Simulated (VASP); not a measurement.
Level of theory: r2SCAN meta-GGA, VASP's PBE PAW potentials (set 64) (plane waves; VASP).

Gaps are without spin-orbit coupling.

Order these relaxed crystals by band gap, smallest first: BeBr2, Ibam (72); MoCl6, P-31m (162); SiO2, Pbcn (60); SiO2, P3_121 (152).

MoCl6, P-31m (162) (1.20 eV), BeBr2, Ibam (72) (5.99 eV), SiO2, P3_121 (152) (6.59 eV), SiO2, Pbcn (60) (6.73 eV)
